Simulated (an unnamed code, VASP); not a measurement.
**TiSe2 in two plane-wave programs**

One calculation is typed for both programs; each brings its own data sets. How far apart do they land? The cell is taken from a series of runs on this material, whose earlier steps may have relaxed, scaled, displaced or heated it; both programs get it as it stands.

Method: plane waves, with VASP 6.6.1 beside it; PBE, in the unnamed code.

## (1) Starting point

The cell holds 3 atoms: 1 Ti and 2 Se. Its edges and angles: a = 3.563 Å, b = 3.563 Å, c = 30.460 Å, α = 90.0°, β = 90.0°, γ = 120.0°. Vacuum lies along c.

As a file:

```
Ti Se
1.0
     3.56344    0.00000    0.00000
    -1.78172    3.08603    0.00000
     0.00000    0.00000   30.46000
Ti Se
1 2
Direct
  0.33333 0.66667 0.32830
  0.66667 0.33333 0.38089
  0.66667 0.33333 0.27571
```

## (2) VASP: zone-centre phonons, PBE, pair 1

Second derivatives magnify differences that forces hide, and they need a tight electronic threshold.

Lines of VASP's logs that name or quote its potential files are left out.

The input, INCAR:

```
SYSTEM = TiSe2
PREC = Accurate
ENCUT = 500
EDIFF = 1E-08
NELM = 120
ISMEAR = 0
SIGMA = 0.01
LREAL = .FALSE.
ALGO = Normal
GGA = PE
NBANDS = 18
LASPH = .TRUE.
LORBIT = 11
LWAVE = .FALSE.
LCHARG = .FALSE.
ISIF = 2
IBRION = 8
GGA_COMPAT = .FALSE.
EFERMI = MIDGAP
NELMDL = -8
KPAR = 2
```

The input, POSCAR:

```
TiSe2
1.0
    3.5634389776      0.0000000000      0.0000000000
   -1.7817194888      3.0860286794      0.0000000000
    0.0000000000      0.0000000000     30.4600000000
Ti Se
1 2
Direct
    0.3333333333      0.6666666667      0.3282994091
    0.6666666666      0.3333333334      0.3808933675
    0.6666666666      0.3333333334      0.2757054508
```

The input, KPOINTS:

```
Automatic mesh
0
Gamma
9 9 1
0 0 0
```

PAW data sets: Ti_sv and Se (PBE family, release 64).

Started as:

```
> mpirun -np 2 vasp_std
```

Numbers of over 12 decimals in the logs are rounded to 6 here.

The log of the run:

```text
[banner, memory and clock lines left out]
running    2 mpi-ranks, on    1 nodes
 distrk:  each k-point on    1 cores,    2 groups
 distr:  one band on    1 cores,    1 groups

 POSCAR found type information on POSCAR TiSe
 POSCAR found :  2 types and       3 ions
 LDA part: xc-table for (Slater+PW92), standard interpolation
 POSCAR, INCAR and KPOINTS ok, starting setup
 FFT: planning ... GRIDC
 FFT: planning ... GRID_SOFT
 FFT: planning ... GRID
 WAVECAR not read
 entering main loop
       N       E                     dE             d eps       ncg     rms          rms(c)
DAV:   1     0.169339801683E+03    0.16934E+03   -0.10097E+04   528   0.952E+02
DAV:   2     0.485911197898E+01   -0.16448E+03   -0.16122E+03   578   0.235E+02
DAV:   3    -0.199872187920E+02   -0.24846E+02   -0.24782E+02   804   0.838E+01
DAV:   4    -0.210107218625E+02   -0.10235E+01   -0.10208E+01   582   0.165E+01
DAV:   5    -0.211111597910E+02   -0.10044E+00   -0.10036E+00   670   0.384E+00
DAV:   6    -0.211120343167E+02   -0.87453E-03   -0.87448E-03   592   0.484E-01
DAV:   7    -0.211120618346E+02   -0.27518E-04   -0.27517E-04   662   0.731E-02
DAV:   8    -0.211120620437E+02   -0.20912E-06   -0.20908E-06   600   0.735E-03    0.119E+01
DAV:   9    -0.204312285810E+02    0.68083E+00   -0.41995E+01   554   0.441E+01    0.164E+01
DAV:  10    -0.186330629556E+02    0.17982E+01   -0.53386E+01   576   0.423E+01    0.639E+00
DAV:  11    -0.178143463322E+02    0.81872E+00   -0.32274E+00   494   0.143E+01    0.142E+00
DAV:  12    -0.178256619287E+02   -0.11316E-01   -0.23439E-01   624   0.308E+00    0.122E+00
DAV:  13    -0.178185489667E+02    0.71130E-02   -0.52762E-02   520   0.193E+00    0.178E-01
DAV:  14    -0.178190043182E+02   -0.45535E-03   -0.33724E-03   518   0.530E-01    0.233E-01
[...]
DAV:  24    -0.178183342475E+02   -0.56110E-05   -0.50277E-07   492   0.440E-03    0.676E-04
DAV:  25    -0.178183356903E+02   -0.14429E-05   -0.49517E-08   458   0.162E-03    0.182E-04
DAV:  26    -0.178183376606E+02   -0.19703E-05   -0.50969E-08   432   0.658E-04    0.265E-04
DAV:  27    -0.178183378702E+02   -0.20957E-06   -0.49189E-09   414   0.495E-04    0.113E-04
DAV:  28    -0.178183386198E+02   -0.74965E-06   -0.14103E-08   374   0.410E-04    0.712E-05
DAV:  29    -0.178183387088E+02   -0.88994E-07    0.71082E-10   372   0.114E-04    0.297E-05
DAV:  30    -0.178183387743E+02   -0.65445E-07    0.89145E-10   334   0.690E-05    0.883E-06
DAV:  31    -0.178183387811E+02   -0.68812E-08    0.13024E-09   266   0.323E-05
   1 F= -.17818339E+02 E0= -.17818339E+02  d E =0.000000E+00
 Linear response reoptimize wavefunctions to high precision
DAV:   1    -0.178183387863E+02   -0.51214E-08    0.13283E-09   334   0.219E-05
DAV:   2    -0.178183387862E+02    0.34561E-10    0.13366E-09   262   0.699E-06
DAV:   3    -0.178183387862E+02    0.65484E-10    0.13440E-09   256   0.346E-06
 Linear response DOF=           4
 Linear response progress:
  Degree of freedom:   1/  4
       N       E                     dE             d eps       ncg     rms          rms(c)
RMM:   1    -0.724731579860E+00   -0.72473E+00    0.10594E+01  1506   0.131E+02
RMM:   2    -0.700615101065E+00    0.24116E-01   -0.28894E-01  2430   0.426E+00    0.215E-01
RMM:   3    -0.697602495565E+00    0.30126E-02   -0.21824E-02  2747   0.923E-01    0.113E-01
RMM:   4    -0.697704307725E+00   -0.10181E-03   -0.15853E-02  3053   0.473E-01    0.362E-02
RMM:   5    -0.699151092704E+00   -0.14468E-02   -0.98279E-04  3069   0.161E-01    0.151E-02
RMM:   6    -0.699696720484E+00   -0.54563E-03   -0.36003E-04  3179   0.731E-02    0.192E-03
RMM:   7    -0.699681063768E+00    0.15657E-04   -0.48354E-05  3437   0.278E-02    0.135E-03
RMM:   8    -0.699697146204E+00   -0.16082E-04   -0.35492E-05  3389   0.130E-02    0.132E-03
RMM:   9    -0.699729150431E+00   -0.32004E-04   -0.16692E-05  3269   0.630E-03    0.435E-04
RMM:  10    -0.699744703369E+00   -0.15553E-04   -0.72326E-06  3408   0.304E-03    0.132E-04
RMM:  11    -0.699741627891E+00    0.30755E-05   -0.63656E-06  3522   0.161E-03    0.117E-04
RMM:  12    -0.699745111132E+00   -0.34832E-05   -0.23726E-06  3349   0.863E-04    0.428E-05
RMM:  13    -0.699747578935E+00   -0.24678E-05   -0.27226E-06  3378   0.491E-04    0.189E-05
RMM:  14    -0.699746981705E+00    0.59723E-06   -0.13731E-06  3530   0.268E-04    0.129E-05
RMM:  15    -0.699747449797E+00   -0.46809E-06   -0.10949E-06  3353   0.152E-04    0.289E-06
RMM:  16    -0.699747597031E+00   -0.14723E-06   -0.75343E-07  3658   0.919E-05    0.173E-06
RMM:  17    -0.699747521952E+00    0.75079E-07   -0.48249E-07  3557   0.547E-05    0.214E-06
RMM:  18    -0.699747580227E+00   -0.58275E-07   -0.34263E-07  3228   0.354E-05    0.103E-06
RMM:  19    -0.699747580384E+00   -0.15664E-09   -0.27403E-07  2939   0.228E-05    0.115E-06
RMM:  20    -0.699747638261E+00   -0.57877E-07   -0.16861E-07  3070   0.165E-05    0.596E-07
RMM:  21    -0.699747600088E+00    0.38173E-07   -0.14372E-07  2795   0.118E-05    0.876E-07
RMM:  22    -0.699747600418E+00   -0.33043E-09   -0.89887E-08  2182   0.798E-06    0.101E-06
 first order change of Fermi-energy  -0.19191E-03
 force on displaced ion       1 direction 1 :  -6.884   0.003   0.000
 Linear response progress:
  Degree of freedom:   2/  4
       N       E                     dE             d eps       ncg     rms          rms(c)
RMM:   1    -0.816059308805E+00   -0.81606E+00    0.16087E+01   463   0.137E+02
RMM:   2    -0.784468505754E+00    0.31591E-01   -0.31952E-01   673   0.400E+00    0.262E-01
RMM:   3    -0.781170059526E+00    0.32984E-02   -0.25406E-02   727   0.890E-01    0.152E-01
RMM:   4    -0.781262607916E+00   -0.92548E-04   -0.18452E-02   768   0.441E-01    0.650E-02
RMM:   5    -0.781859651194E+00   -0.59704E-03   -0.11990E-03   868   0.146E-01    0.382E-02
RMM:   6    -0.782899363603E+00   -0.10397E-02   -0.29773E-04   813   0.779E-02    0.604E-03
RMM:   7    -0.782961631418E+00   -0.62268E-04   -0.10277E-04   877   0.316E-02    0.197E-03
RMM:   8    -0.782963954110E+00   -0.23227E-05   -0.66264E-05   927   0.160E-02    0.173E-03
RMM:   9    -0.782979322457E+00   -0.15368E-04   -0.19233E-05   918   0.990E-03    0.103E-03
RMM:  10    -0.783010545627E+00   -0.31223E-04   -0.68238E-06   886   0.621E-03    0.263E-04
RMM:  11    -0.783017389580E+00   -0.68440E-05   -0.49604E-06   879   0.435E-03    0.156E-04
RMM:  12    -0.783014651475E+00    0.27381E-05   -0.23526E-06   904   0.314E-03    0.797E-05
RMM:  13    -0.783014066922E+00    0.58455E-06   -0.15386E-06   911   0.248E-03    0.643E-05
RMM:  14    -0.783013596338E+00    0.47058E-06   -0.54186E-07   945   0.189E-03    0.809E-05
RMM:  15    -0.783014967131E+00   -0.13708E-05    0.39303E-08   881   0.150E-03    0.733E-05
 first order change of Fermi-energy  -0.47015E-04
 force on displaced ion       1 direction 3 :   0.000  -0.000 -10.501
 Linear response progress:
  Degree of freedom:   3/  4
       N       E                     dE             d eps       ncg     rms          rms(c)
RMM:   1    -0.800775811710E-01   -0.80078E-01    0.18938E-03  3634   0.140E+00
RMM:   2    -0.758401557893E-01    0.42374E-02   -0.45295E-03  2825   0.358E-01    0.717E-02
RMM:   3    -0.762139761086E-01   -0.37382E-03   -0.10905E-03  3363   0.135E-01    0.433E-02
RMM:   4    -0.767562311737E-01   -0.54226E-03   -0.32119E-04  3310   0.842E-02    0.780E-03
RMM:   5    -0.767186976389E-01    0.37534E-04   -0.90260E-05  3746   0.373E-02    0.509E-03
RMM:   6    -0.767151363391E-01    0.35613E-05   -0.16951E-05  3711   0.166E-02    0.246E-03
RMM:   7    -0.767267574464E-01   -0.11621E-04   -0.35652E-06  3641   0.862E-03    0.213E-03
RMM:   8    -0.767309073257E-01   -0.41499E-05   -0.13725E-06  3608   0.482E-03    0.103E-03
RMM:   9    -0.767357606716E-01   -0.48533E-05    0.76774E-07  3851   0.271E-03    0.252E-04
RMM:  10    -0.767355175947E-01    0.24308E-06    0.10866E-06  3919   0.136E-03    0.204E-04
RMM:  11    -0.767359298584E-01   -0.41226E-06   -0.12433E-09  3917   0.728E-04    0.586E-05
RMM:  12    -0.767358795015E-01    0.50357E-07    0.49014E-07  3971   0.407E-04    0.202E-05
RMM:  13    -0.767357762150E-01    0.10329E-06   -0.62800E-09  3892   0.223E-04    0.148E-05
RMM:  14    -0.767357930056E-01   -0.16791E-07    0.27737E-08  3948   0.126E-04    0.115E-05
RMM:  15    -0.767357960758E-01   -0.30702E-08    0.27523E-08  3967   0.752E-05    0.713E-06
 first order change of Fermi-energy   0.62223E-04
 force on displaced ion       2 direction 1 :  -2.091   0.003   0.003
 Linear response progress:
  Degree of freedom:   4/  4
       N       E                     dE             d eps       ncg     rms          rms(c)
RMM:   1    -0.125793351754E+00   -0.12579E+00    0.14333E-02  1021   0.149E+00
RMM:   2    -0.120872621999E+00    0.49207E-02   -0.43983E-03   858   0.337E-01    0.119E-01
RMM:   3    -0.121034421984E+00   -0.16180E-03   -0.92500E-04   828   0.215E-01    0.122E-01
RMM:   4    -0.120917192291E+00    0.11723E-03   -0.39726E-04   844   0.155E-01    0.517E-02
RMM:   5    -0.121004841626E+00   -0.87649E-04   -0.19560E-04   942   0.709E-02    0.201E-02
RMM:   6    -0.121037754199E+00   -0.32913E-04   -0.55411E-05   986   0.424E-02    0.111E-02
RMM:   7    -0.121025436598E+00    0.12318E-04   -0.16356E-05  1001   0.216E-02    0.374E-03
RMM:   8    -0.121028023471E+00   -0.25869E-05   -0.36877E-06  1024   0.970E-03    0.134E-03
RMM:   9    -0.121029497571E+00   -0.14741E-05   -0.13033E-06  1060   0.447E-03    0.868E-04
RMM:  10    -0.121030579393E+00   -0.10818E-05   -0.24193E-06  1009   0.250E-03    0.276E-04
RMM:  11    -0.121030389047E+00    0.19035E-06   -0.59820E-07  1052   0.120E-03    0.243E-04
RMM:  12    -0.121030557545E+00   -0.16850E-06   -0.94036E-07   933   0.844E-04    0.115E-04
RMM:  13    -0.121031096788E+00   -0.53924E-06   -0.64848E-07   978   0.559E-04    0.105E-04
RMM:  14    -0.121031439327E+00   -0.34254E-06   -0.16804E-07  1055   0.293E-04    0.634E-05
RMM:  15    -0.121031642202E+00   -0.20288E-06    0.39481E-07  1055   0.161E-04    0.362E-05
RMM:  16    -0.121031735237E+00   -0.93035E-07    0.26702E-08  1026   0.118E-04    0.109E-05
RMM:  17    -0.121031755316E+00   -0.20079E-07   -0.18956E-08  1021   0.795E-05    0.197E-05
RMM:  18    -0.121031803496E+00   -0.48179E-07    0.15025E-08  1013   0.497E-05    0.109E-05
RMM:  19    -0.121031811019E+00   -0.75232E-08    0.47996E-09  1010   0.322E-05    0.449E-06
 first order change of Fermi-energy  -0.25302E+00
 force on displaced ion       2 direction 3 :  -0.000  -0.000  -9.013
 Linear response finished
```

Parts of OUTCAR (step 2):

```text
ion  position               nearest neighbor table
   1  0.333  0.667  0.328-   3 2.61   3 2.61   3 2.61   2 2.61   2 2.61   2 2.61
   2  0.667  0.333  0.381-   1 2.61   1 2.61   1 2.61
   3  0.667  0.333  0.276-   1 2.61   1 2.61   1 2.61

  LATTYP: Found a hexagonal cell.
 ALAT       =     3.5634389776
 C/A-ratio  =     8.5479224399

 Subroutine GETGRP returns: Found 12 space group operations
 (whereof  6 operations were pure point group operations)

The static configuration has the point symmetry C_3v.
 The point group associated with its full space group is D_3h.

 Found     12 irreducible k-points:

   k-points           NKPTS =     12   k-points in BZ     NKDIM =     12   number of bands    NBANDS=     18

   dimension x,y,z NGX =    28 NGY =   28 NGZ =  224
   dimension x,y,z NGXF=    56 NGYF=   56 NGZF=  448

   ENCUT  =  500.0 eV  36.75 Ry    6.06 a.u.   6.50  6.50 55.54*2*pi/ulx,y,z

   NELECT =      24.0000    total number of electrons

 k-points in reciprocal lattice and weights: Automatic mesh
   0.00000000  0.00000000  0.00000000       0.012
   0.11111111  0.00000000  0.00000000       0.074
   0.22222222  0.00000000  0.00000000       0.074
   0.33333333 -0.00000000  0.00000000       0.074
   0.44444444  0.00000000  0.00000000       0.074
   0.11111111  0.11111111  0.00000000       0.074
   0.22222222  0.11111111  0.00000000       0.148
   0.33333333  0.11111111  0.00000000       0.148
   0.44444444  0.11111111  0.00000000       0.074
   0.22222222  0.22222222  0.00000000       0.074
   0.33333333  0.22222222  0.00000000       0.148
   0.33333333  0.33333333  0.00000000       0.025

 average (electrostatic) potential at core
       1 -85.2603       2 -61.3843       3 -61.3843

  Total       -1.2365032     -1.2365032      0.0547060      0.0000000      0.0000000     -0.0000000
  in kB       -5.9143450     -5.9143450      0.2616655      0.0000000      0.0000000     -0.0000000
  external PRESSURE =      -3.8556748 kB  Pullay stress =       0.0000000 kB

  energy-cutoff  :      500.00
  volume of cell :      334.96
      direct lattice vectors                 reciprocal lattice vectors
     3.563438978  0.000000000  0.000000000     0.280627789  0.162020529  0.000000000
    -1.781719489  3.086028679  0.000000000     0.000000000  0.324041059  0.000000000
     0.000000000  0.000000000 30.460000000     0.000000000  0.000000000  0.032829941

 POSITION                                       TOTAL-FORCE (eV/Angst)
 -----------------------------------------------------------------------------------
     -0.00000      2.05735     10.00000        -0.000000      0.000000      0.000000
      1.78172      1.02868     11.60201         0.000000     -0.000000      0.020862
      1.78172      1.02868      8.39799         0.000000     -0.000000     -0.020862
 -----------------------------------------------------------------------------------
    total drift:                                0.000001     -0.000001      0.000000

 Eigenvectors and eigenvalues of the dynamical matrix
 ----------------------------------------------------

   1 f  =    8.356333 THz    52.504388 2PiTHz  278.737262 cm-1    34.559000 meV
             X         Y         Z           dx          dy          dz
     -0.000000  2.057352 10.000000     0.000000    0.000000   -0.876142
      1.781719  1.028676 11.602012    -0.000000    0.000000    0.340863
      1.781719  1.028676  8.397988    -0.000000    0.000000    0.340863

   2 f  =    6.766110 THz    42.512725 2PiTHz  225.693148 cm-1    27.982371 meV
             X         Y         Z           dx          dy          dz
     -0.000000  2.057352 10.000000     0.876115    0.000001    0.000000
      1.781719  1.028676 11.602012    -0.340898   -0.000000   -0.000000
      1.781719  1.028676  8.397988    -0.340898   -0.000000    0.000000

   3 f  =    6.766110 THz    42.512725 2PiTHz  225.693148 cm-1    27.982371 meV
             X         Y         Z           dx          dy          dz
     -0.000000  2.057352 10.000000     0.000001   -0.876115    0.000000
      1.781719  1.028676 11.602012    -0.000000    0.340898    0.000000
      1.781719  1.028676  8.397988    -0.000000    0.340898   -0.000000

   4 f  =    6.290506 THz    39.524416 2PiTHz  209.828700 cm-1    26.015432 meV
             X         Y         Z           dx          dy          dz
     -0.000000  2.057352 10.000000     0.000000    0.000000    0.000000
      1.781719  1.028676 11.602012    -0.000000    0.000000    0.707107
      1.781719  1.028676  8.397988    -0.000000   -0.000000   -0.707107

   5 f  =    1.518246 THz     9.539420 2PiTHz   50.643232 cm-1     6.278958 meV
             X         Y         Z           dx          dy          dz
     -0.000000  2.057352 10.000000    -0.000000   -0.000000   -0.000000
      1.781719  1.028676 11.602012    -0.707107    0.000209   -0.000000
      1.781719  1.028676  8.397988     0.707107   -0.000209   -0.000000

   6 f  =    1.518246 THz     9.539420 2PiTHz   50.643232 cm-1     6.278958 meV
             X         Y         Z           dx          dy          dz
     -0.000000  2.057352 10.000000    -0.000000   -0.000000   -0.000000
      1.781719  1.028676 11.602012    -0.000209   -0.707107   -0.000000
      1.781719  1.028676  8.397988     0.000209    0.707107   -0.000000

   7 f/i=    0.001847 THz     0.011602 2PiTHz    0.061593 cm-1     0.007637 meV
             X         Y         Z           dx          dy          dz
     -0.000000  2.057352 10.000000     0.173110   -0.449950    0.000000
      1.781719  1.028676 11.602012     0.222448   -0.578192    0.000000
      1.781719  1.028676  8.397988     0.222448   -0.578192    0.000000

   8 f/i=    0.001847 THz     0.011602 2PiTHz    0.061593 cm-1     0.007637 meV
             X         Y         Z           dx          dy          dz
     -0.000000  2.057352 10.000000     0.449950    0.173110   -0.000000
      1.781719  1.028676 11.602012     0.578192    0.222448   -0.000000
      1.781719  1.028676  8.397988     0.578192    0.222448   -0.000000

   9 f/i=    0.002744 THz     0.017243 2PiTHz    0.091539 cm-1     0.011349 meV
             X         Y         Z           dx          dy          dz
     -0.000000  2.057352 10.000000    -0.000000   -0.000000   -0.482054
      1.781719  1.028676 11.602012    -0.000000   -0.000000   -0.619526
      1.781719  1.028676  8.397988    -0.000000   -0.000000   -0.619526

 ELASTIC MODULI CONTR FROM IONIC RELAXATION (kBar)
 Direction    XX          YY          ZZ          XY          YZ          ZX
 --------------------------------------------------------------------------------
 XX         -26.9785    -15.1419    -81.2247      0.0000      0.0000      0.0000
 YY         -15.1419    -26.9785    -81.2247     -0.0000     -0.0000      0.0000
 ZZ         -81.2247    -81.2247   -313.2662      0.0000      0.0000      0.0000
 XY           0.0000     -0.0000      0.0000     -5.9183     -0.0000     -0.0000
 YZ          -0.0000      0.0000      0.0000     -0.0000    -19.7642      0.0000
 ZX           0.0000      0.0000      0.0000     -0.0000      0.0000     -8.2775
 --------------------------------------------------------------------------------
```

(Continued in part 2 of 2.)

[Lines on the potential files, build, host, timing and source positions are cut from VASP's logs without a mark.]

[Logs are printed without paths, hosts, clocks, repeated set-up lines and the standing remarks that a program may print on its own settings, such as how far it seeks lower states.]

[Hosts, paths, dates, database ids (printed as entryN), source tags and the programs' standing remarks are cut or masked in the printed files.]

[VASP runs that did not converge can be left out without a line of their own.]
